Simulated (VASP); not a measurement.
```xyz
2
Lattice="4.6688 0.0000 0.0000 0.0000 4.6688 0.0000 0.0000 0.0000 4.6688" Properties=species:S:1:pos:R:3 pbc="T T T"
Cs     0.0000     0.0000     0.0000
I      2.4344     2.3344     2.3344
```

Method: PBE GGA, VASP's PBE PAW potentials (set 64) (plane waves; VASP). Numerical set-up: 480 eV cut-off, 6×6×6 Γ-centred mesh, Gaussian smearing of 0.050 eV, potentials Cs_sv I.

Question: Estimate the energy per atom (σ→0), largest force.

Answer: 
```
Item                            Value
---------------------  --------------
energy per atom (σ→0)  -2.720 eV/atom
largest force              0.052 eV/Å
```

The absolute energy has meaning only against runs of the same code, potentials and settings.

The compound is CsI in the CsCl type structure. This cell was strained or had an atom moved on purpose.
